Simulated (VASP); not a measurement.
# A VASP study of BeSi2 (PBE): structure first, properties next, part 2 of 3

Wanted: the relaxed cell of BeSi2 and its properties. The cell is invented: it takes the structure of COD entry 1522125, SrC2 (space group 139 there), with all of its atoms replaced by other elements, volume scaled by an estimate. It may not be a known or stable phase. Left out of this account: 1 further run (elastic: elastic constants of a metal on too coarse a mesh).

VASP 6.6.1; PBE; plane waves and PAW (Si, Be); invented cell.

So far. Step 2 (Rough relaxation of the start cell): It ends with a largest force of 0.022 eV/Å and a pressure of 0.05 GPa. The relaxed cell has a = 3.267, c = 7.108 Å (conventional setting).

## 3. Relaxing cell and atoms (PBE)

Properties are meant for the cell that this level of theory prefers, so cell and atoms are relaxed first (ISIF = 3) until forces and stress are small; EDIFFG sets the threshold.

The input, INCAR:

```
SYSTEM = BeSi2
PREC = Accurate
ENCUT = 400
EDIFF = 1E-06
NELM = 100
ISMEAR = 0
SIGMA = 0.05
LREAL = .FALSE.
ALGO = Normal
GGA = PE
NBANDS = 11
LORBIT = 11
LWAVE = .FALSE.
LCHARG = .FALSE.
IBRION = 2
NSW = 60
ISIF = 3
EDIFFG = -0.01
```

The input, POSCAR:

```
BeSi2
1.0
   -1.6334683953      1.6334683953      3.5537678186
    1.6334683953     -1.6334683953      3.5537678186
    1.6334683953      1.6334683953     -3.5537678186
Si Be
2 1
Direct
    0.6747599658      0.6747599658      0.0000000000
    0.3252400342      0.3252400342      0.0000000000
    0.0000000000      0.0000000000      0.0000000000
```

The input, KPOINTS:

```
Automatic mesh
0
Gamma
11 11 11
0 0 0
```

The projector-augmented-wave data sets are Si and Be (PBE family, release 64).

Started as:

```sh
$ mpirun -np 1 vasp_std
```

What it wrote:

```text
[banner, memory and clock lines left out]
running    1 mpi-ranks, on    1 nodes
 distrk:  each k-point on    1 cores,    1 groups
 distr:  one band on    1 cores,    1 groups

 POSCAR found type information on POSCAR SiBe
 POSCAR found :  2 types and       3 ions
 LDA part: xc-table for (Slater+PW92), standard interpolation
 POSCAR, INCAR and KPOINTS ok, starting setup
 FFT: planning ... GRIDC
 FFT: planning ... GRID_SOFT
 FFT: planning ... GRID
 WAVECAR not read
 entering main loop
       N       E                     dE             d eps       ncg     rms          rms(c)
DAV:   1     0.628669101142E+01    0.62867E+01   -0.37431E+03  2772   0.623E+02
DAV:   2    -0.126972409230E+02   -0.18984E+02   -0.18195E+02  3603   0.968E+01
DAV:   3    -0.133332706196E+02   -0.63603E+00   -0.62544E+00  3808   0.152E+01
DAV:   4    -0.133372675189E+02   -0.39969E-02   -0.39952E-02  3487   0.146E+00
DAV:   5    -0.133373021322E+02   -0.34613E-04   -0.34611E-04  3602   0.121E-01    0.463E+00
DAV:   6    -0.132781909174E+02    0.59111E-01   -0.46764E-02  3375   0.108E+00    0.263E+00
DAV:   7    -0.132569222421E+02    0.21269E-01   -0.43661E-02  3535   0.107E+00    0.251E-01
DAV:   8    -0.132561626044E+02    0.75964E-03   -0.40949E-03  3272   0.393E-01    0.118E-01
DAV:   9    -0.132560972630E+02    0.65341E-04   -0.14745E-04  3528   0.818E-02    0.704E-02
DAV:  10    -0.132560972659E+02   -0.29581E-08   -0.28276E-06  3470   0.126E-02
   1 F= -.13256097E+02 E0= -.13255380E+02  d E =-.132561E+02
 curvature:   0.00 expect dE= 0.000E+00 dE for cont linesearch  0.000E+00
 trial: gam= 0.00000 g(F)=  0.987E-02 g(S)=  0.536E-02 ort = 0.000E+00 (trialstep = 0.100E+01)
 search vector abs. value=  0.152E-01
 bond charge predicted
       N       E                     dE             d eps       ncg     rms          rms(c)
DAV:   1    -0.132670223723E+02   -0.10925E-01   -0.16637E-01  3115   0.228E+00    0.168E-01
DAV:   2    -0.132668296103E+02    0.19276E-03   -0.45156E-03  3475   0.480E-01    0.978E-02
DAV:   3    -0.132666208701E+02    0.20874E-03   -0.38439E-04  3310   0.107E-01    0.218E-02
DAV:   4    -0.132666140316E+02    0.68385E-05   -0.25695E-05  3442   0.328E-02    0.758E-03
DAV:   5    -0.132666130584E+02    0.97319E-06   -0.23252E-06  2800   0.880E-03
   2 F= -.13266613E+02 E0= -.13265794E+02  d E =-.105158E-01
[...]
3 F= -.13268498E+02 E0= -.13267542E+02  d E =-.124007E-01
[...]
4 F= -.13267915E+02 E0= -.13267143E+02  d E =-.118175E-01
[...]
5 F= -.13269028E+02 E0= -.13268303E+02  d E =-.129303E-01
[...]
6 F= -.13270800E+02 E0= -.13270090E+02  d E =-.177272E-02
[...]
7 F= -.13270910E+02 E0= -.13270214E+02  d E =-.188285E-02
[...]
8 F= -.13270910E+02 E0= -.13270215E+02  d E =-.188252E-02
 curvature:  -0.60 expect dE=-0.297E-04 dE for cont linesearch -0.172E-06
 ZBRENT: accuracy reached
 trial: gam=-0.03622 g(F)=  0.704E-06 g(S)=  0.486E-04 ort = 0.373E-04 (trialstep = 0.114E+01)
 search vector abs. value=  0.530E-04
 bond charge predicted
       N       E                     dE             d eps       ncg     rms          rms(c)
DAV:   1    -0.132709582786E+02   -0.47891E-04   -0.76388E-04  3260   0.151E-01    0.183E-02
DAV:   2    -0.132709488360E+02    0.94425E-05   -0.31673E-05  3343   0.352E-02    0.977E-03
DAV:   3    -0.132709460674E+02    0.27686E-05   -0.70621E-06  3453   0.138E-02    0.286E-03
DAV:   4    -0.132709460073E+02    0.60134E-07   -0.86161E-07  1668   0.588E-03
   9 F= -.13270946E+02 E0= -.13270255E+02  d E =-.359152E-04
 trial-energy change:   -0.000036  1 .order   -0.000035   -0.000054   -0.000016
 step:   1.6198(harm=  1.6198)  dis= 0.00056  next Energy=   -13.270949 (dE=-0.389E-04)
 reached required accuracy - stopping structural energy minimisation
```

Elapsed: 63 s, on 1 MPI rank of AMD EPYC 9R45, shared host; peak memory 0.14 GiB.

Parts of OUTCAR (step 3):

```text
  LATTYP: Found a body centered tetragonal cell.
 ALAT       =     3.2669367906
 C/A-ratio  =     2.1755963132

The static configuration has the point symmetry D_4h.

 Found    126 irreducible k-points:

   k-points           NKPTS =    126   k-points in BZ     NKDIM =    126   number of bands    NBANDS=     11

   dimension x,y,z NGX =    28 NGY =   28 NGZ =   28
   dimension x,y,z NGXF=    56 NGYF=   56 NGZF=   56

   ENCUT  =  400.0 eV  29.40 Ry    5.42 a.u.   6.91  6.91  6.91*2*pi/ulx,y,z

   NELECT =      10.0000    total number of electrons

 E-fermi :   9.2509

 k-point     1 :       0.0000    0.0000    0.0000
  band No.  band energies     occupation
      1      -4.6651      2.00000
      2       5.7845      2.00000
      3       5.9026      2.00000
      4       9.3539      0.00360
      5       9.3539      0.00360
      6      10.5038      0.00000
      7      10.5038      0.00000
      8      10.7936      0.00000
    ...

 k-point     2 :       0.0909    0.0000   -0.0000
  band No.  band energies     occupation
      1      -4.5354      2.00000
      2       5.0617      2.00000
      3       6.6635      2.00000
      4       8.0033      2.00000
      5       9.3088      0.10159
      6       9.9198      0.00000
      7      10.8037      0.00000
      8      11.5584      0.00000
      9      13.8552      0.00000
    ...

  Total       -0.0005748     -0.0005748     -0.0194380      0.0000000     -0.0000000      0.0000000
  in kB       -0.0244591     -0.0244591     -0.8271953      0.0000000     -0.0000000      0.0000000
  external PRESSURE =      -0.2920378 kB  Pullay stress =       0.0000000 kB

  energy-cutoff  :      400.00
  volume of cell :       37.65
      direct lattice vectors                 reciprocal lattice vectors
    -1.617713787  1.617713787  3.596586503     0.000000000  0.309078160  0.139020707
     1.617713787 -1.617713787  3.596586503     0.309078160  0.000000000  0.139020707
     1.617713787  1.617713787 -3.596586503     0.309078160  0.309078160  0.000000000

 POSITION                                       TOTAL-FORCE (eV/Angst)
 -----------------------------------------------------------------------------------
      0.00000      0.00000      4.81851         0.000000      0.000000      0.000689
      0.00000      0.00000      2.37466        -0.000000     -0.000000     -0.000689
      0.00000      0.00000      0.00000        -0.000000     -0.000000     -0.000000
 -----------------------------------------------------------------------------------
    total drift:                                0.000000     -0.000000      0.000000

  FREE ENERGIE OF THE ION-ELECTRON SYSTEM (eV)
  ---------------------------------------------------
  free  energy   TOTEN  =       -13.2709460073 eV

  energy  without entropy=      -13.2695633310  energy(sigma->0) =      -13.27025467

 total charge
# of ion       s       p       d       tot
------------------------------------------
    1        0.786   0.808   0.000   1.594
    2        0.786   0.808   0.000   1.594
    3        0.387   0.545   0.000   0.932
--------------------------------------------------
tot          1.959   2.161   0.000   4.120

[... 2 parts as in an earlier step ...]

[... 7 further parts left out ...]
```

Relaxation path:

| step | energy less that of the first step (eV) | largest force (eV/Å) | pressure (GPa) | volume (Å³) |
| --- | --- | --- | --- | --- |
| 1 | 0.0000 | 0.3198 | 0.21 | 37.93 |
| 2 | -0.0105 | 0.1604 | -0.50 | 38.02 |
| 3 | -0.0124 | 0.0936 | -0.87 | 38.06 |
| 4 | -0.0118 | 0.0359 | -1.46 | 38.15 |
| 5 | -0.0129 | 0.0406 | -1.15 | 38.10 |
| 6 | -0.0147 | 0.0148 | 0.25 | 37.53 |
| 7 | -0.0148 | 0.0037 | -0.03 | 37.64 |
| 8 | -0.0148 | 0.0027 | -0.04 | 37.65 |
| 9 | -0.0148 | 0.0007 | -0.03 | 37.65 |

```
conventional cell, symmetrised  before  after  change
                         a (Å)   3.267  3.235  -1.0 %
                         b (Å)   3.267  3.235  -1.0 %
                         c (Å)   7.108  7.193  +1.2 %
              volume (Å³/atom)   12.64  12.55  -0.7 %
```

The atoms that moved most (Å, as changes of fractional coordinates times the final cell):

```csv
atom,dx,dy,dz,length
Si2,0.000,0.000,0.035,0.035
Si1,0.000,0.000,-0.035,0.035
```

Final coordinates:

```cif
data_structure
_symmetry_space_group_name_H-M 'P 1'
_symmetry_Int_Tables_number 1
_cell_length_a 4.2626
_cell_length_b 4.2626
_cell_length_c 4.2626
_cell_angle_alpha 135.392
_cell_angle_beta 135.392
_cell_angle_gamma 64.921
_cell_volume 37.65
loop_
_atom_site_label
_atom_site_type_symbol
_atom_site_fract_x
_atom_site_fract_y
_atom_site_fract_z
_atom_site_occupancy
Si1 Si 0.66987 0.66987 0.00000 1
Si2 Si 0.33013 0.33013 0.00000 1
Be3 Be 0.00000 0.00000 0.00000 1
```

Numbers from this step:

```
irreducible k-points            : 126
Fermi energy                    : 9.251 eV
pressure                        : -0.02920 GPa
SCF cycles over all ionic steps : 45
```

It ends with a largest force of 0.001 eV/Å and a pressure of -0.03 GPa.

## 4. Density, ELF and potential (PBE)

A single point on the relaxed cell gives a clean self-consistent state, with density, ELF and potential written out.

INCAR, as its differences from that of step 3:

```diff
@@ -13,6 +13,5 @@
 LWAVE = .FALSE.
-LCHARG = .FALSE.
-IBRION = 2
-NSW = 60
-ISIF = 3
-EDIFFG = -0.01
+LCHARG = .TRUE.
+ISIF = 2
+LELF = .TRUE.
+LVHAR = .TRUE.
```

The input, POSCAR:

```
BeSi2
1.0
   -1.6177137873      1.6177137873      3.5965865026
    1.6177137873     -1.6177137873      3.5965865026
    1.6177137873      1.6177137873     -3.5965865026
Si Be
2 1
Direct
    0.6698730039      0.6698730039      0.0000000000
    0.3301269961      0.3301269961      0.0000000000
    0.0000000000      0.0000000000      0.0000000000
```

KPOINTS is that of step 3.

Started as:

```sh
$ mpirun -np 1 vasp_std
```

What it wrote:

```text
[... set-up lines as in an earlier step ...]
 entering main loop
       N       E                     dE             d eps       ncg     rms          rms(c)
DAV:   1     0.592900298812E+01    0.59290E+01   -0.37878E+03  2772   0.624E+02
DAV:   2    -0.127342023676E+02   -0.18663E+02   -0.17833E+02  3559   0.957E+01
DAV:   3    -0.133383549301E+02   -0.60415E+00   -0.59170E+00  3894   0.152E+01
DAV:   4    -0.133417230868E+02   -0.33682E-02   -0.33667E-02  3535   0.134E+00
DAV:   5    -0.133417490354E+02   -0.25949E-04   -0.25946E-04  3612   0.108E-01    0.459E+00
DAV:   6    -0.132917265325E+02    0.50023E-01   -0.33610E-02  3438   0.920E-01    0.258E+00
DAV:   7    -0.132715188866E+02    0.20208E-01   -0.30664E-02  3532   0.905E-01    0.215E-01
DAV:   8    -0.132708774839E+02    0.64140E-03   -0.22534E-03  3313   0.287E-01    0.788E-02
DAV:   9    -0.132708394497E+02    0.38034E-04   -0.82548E-05  3580   0.625E-02    0.496E-02
DAV:  10    -0.132708379121E+02    0.15376E-05   -0.46512E-06  3355   0.127E-02    0.137E-02
DAV:  11    -0.132708378463E+02    0.65749E-07   -0.52754E-07  2018   0.402E-03
   1 F= -.13270838E+02 E0= -.13270146E+02  d E =-.138276E-02
```

The job ended after 16 s (1 MPI rank; peak memory 0.14 GiB).

From OUTCAR (step 4):

```text
  LATTYP: Found a body centered tetragonal cell.
 ALAT       =     3.2354275746
 C/A-ratio  =     2.2232526735

The static configuration has the point symmetry D_4h.

 Found    126 irreducible k-points:

   ENCUT  =  400.0 eV  29.40 Ry    5.42 a.u.   6.95  6.95  6.95*2*pi/ulx,y,z

   NELECT =      10.0000    total number of electrons

 E-fermi :   9.2510

 k-point     1 :       0.0000    0.0000    0.0000
  band No.  band energies     occupation
      1      -4.6650      2.00000
      2       5.7846      2.00000
      3       5.9026      2.00000
      4       9.3539      0.00359
      5       9.3539      0.00359
      6      10.5037      0.00000
      7      10.5037      0.00000
      8      10.7936      0.00000
    ...

 k-point     2 :       0.0909    0.0000    0.0000
  band No.  band energies     occupation
      1      -4.5354      2.00000
      2       5.0617      2.00000
      3       6.6635      2.00000
      4       8.0034      2.00000
      5       9.3089      0.10152
      6       9.9198      0.00000
      7      10.8037      0.00000
      8      11.5585      0.00000
      9      13.8555      0.00000
    ...

  Total       -0.0018064     -0.0018064     -0.0190220      0.0000000      0.0000000      0.0000000
  in kB       -0.0768734     -0.0768734     -0.8094932      0.0000000      0.0000000      0.0000000
  external PRESSURE =      -0.3210800 kB  Pullay stress =       0.0000000 kB

 POSITION                                       TOTAL-FORCE (eV/Angst)
 -----------------------------------------------------------------------------------
      0.00000      0.00000      4.81851         0.000000      0.000000      0.000729
      0.00000      0.00000      2.37466        -0.000000     -0.000000     -0.000729
      0.00000      0.00000      0.00000        -0.000000     -0.000000      0.000000
 -----------------------------------------------------------------------------------
    total drift:                               -0.000000     -0.000000      0.000000

  FREE ENERGIE OF THE ION-ELECTRON SYSTEM (eV)
  ---------------------------------------------------
  free  energy   TOTEN  =       -13.2708378463 eV

  energy  without entropy=      -13.2694550905  energy(sigma->0) =      -13.27014647

[... 5 parts as in an earlier step ...]

[... 7 further parts left out ...]
```

This step gave:

* SCF cycles: 11
* pressure: -0.03211 GPa

Valence electrons inside each PAW sphere by angular momentum. Sphere charges, by row:

```csv
atom,s (e),p (e),d (e),tot (e)
Si1,0.786,0.808,0,1.594
Si2,0.786,0.808,0,1.594
Be3,0.387,0.545,0,0.932
```

ELF in the ab plane of the cell as run, not the conventional one, at fractional z = 0.000, with atoms of Si and Be within 0.2 Å of it. It is the smooth field of the valence electrons, not physical close to the nuclei.

Ten even steps from '_' (0.01) to '@' (0.73), each cell a mean:
```
____--**##%%@@@@@@@@%%##++::
::::==**##%%@@@@@@@@@@%%##++
**++****##%%@@%%****##@@%%##
##########%%@@##--::==##@@%%
%%%%%%%%##%%@@%%==..::**@@@@
@@@@@@@@@@@@@@@@%%==--**@@@@
@@@@@@@@%%@@@@@@@@%%##%%@@@@
@@@@%%**==##@@@@@@@@@@@@@@@@
%%@@%%==..--##@@@@%%%%%%%%%%
%%%%%%++::..==%%@@##########
##%%@@%%++==**@@@@%%##******
++##%%@@%%%%%%@@@@%%##**==--
..==##%%%%@@@@@@@@%%##++::__
__..++##%%%%@@@@@@%%##**::__
```
Columns run along a (4.3 Å), rows up along b (4.3 Å). Atoms in or near the plane, at fractional coordinates: Si at (0.67, 0.67), Si at (0.33, 0.33), Be at (0.00, 0.00).

Electrostatic potential energy in the ab plane of the cell as run, not the conventional one, at fractional z = 0.000, with atoms of Si and Be within 0.2 Å of it. With pseudopotentials it is smooth inside the atoms' cores, unlike the true potential.

Values in eV, 14 rows by 14 columns, each cell a mean:
```
-35 -38 -20  -5  -1  -2  -4  -6  -6  -4  -3  -4 -14 -33
-28 -28 -15  -5  -2  -3  -7 -17 -23 -18  -9  -5  -6 -14
 -7  -8  -6  -3  -1  -4 -11 -41 -62 -61 -37 -12  -5  -4
 -2  -2  -2  -1  -1  -3 -11 -49 -85 -95 -77 -37  -9  -3
 -1  -1  -2  -2  -1  -2  -7 -37 -79 -99 -95 -61 -18  -4
 -2  -4  -7  -8  -7  -4  -5 -15 -45 -79 -85 -62 -23  -6
 -4  -7 -17 -29 -28 -14  -7  -7 -15 -37 -49 -41 -17  -6
 -4  -9 -35 -67 -77 -56 -25  -7  -5  -7 -11 -11  -7  -4
 -2  -8 -36 -78 -98 -89 -56 -14  -4  -2  -3  -4  -3  -2
 -1  -5 -21 -63 -95 -98 -77 -28  -7  -1  -1  -1  -2  -1
 -4  -3  -8 -30 -63 -78 -67 -29  -8  -2  -1  -3  -5  -5
-13  -6  -4  -8 -21 -36 -35 -17  -7  -2  -2  -6 -15 -20
-35 -22  -6  -3  -5  -8  -9  -7  -4  -1  -2  -8 -28 -38
-28 -35 -13  -4  -1  -2  -4  -4  -2  -1  -2  -7 -28 -35
```
Columns run along a (4.3 Å; values clipped at the 3rd and 97th percentile), rows up along b (4.3 Å). Atoms in or near the plane, at fractional coordinates: Si at (0.67, 0.67), Si at (0.33, 0.33), Be at (0.00, 0.00).

Valence density in the ab plane of the cell as run, not the conventional one, at fractional z = 0.000, with atoms of Si and Be within 0.2 Å of it. It is the smooth field of the valence electrons, not physical close to the nuclei.

Ten even steps from '0' (-0.10 e/Å³) to '9' (0.44 e/Å³), each cell a mean:
```
34566789887665
55556789998776
65556788778976
66656788415887
76666789501798
88888899854798
88999999998899
89965899988888
78951389877777
78971159866666
67897569865556
66789999866555
46678898866554
34667788876653
```
Columns run along a (4.3 Å), rows up along b (4.3 Å). Atoms in or near the plane, at fractional coordinates: Si at (0.67, 0.67), Si at (0.33, 0.33), Be at (0.00, 0.00).

In this run the pressure is -0.03 GPa, small enough to go on.

(Continued in part 3 of 3.)

[Lines on the potential files, build, host, timing and source positions are cut from VASP's logs without a mark.]

[Logs are printed without paths, hosts, clocks, repeated set-up lines and the standing remarks that a program may print on its own settings, such as how far it seeks lower states.]

[Hosts, paths, dates, database ids (printed as entryN), source tags and the programs' standing remarks are cut or masked in the printed files.]

[A measured line is paired with the nearest computed mode of its activity, which favours agreement.]

[In band tables of VASP the shares of atoms and orbitals are scaled to a sum of 1 inside the atoms' spheres.]
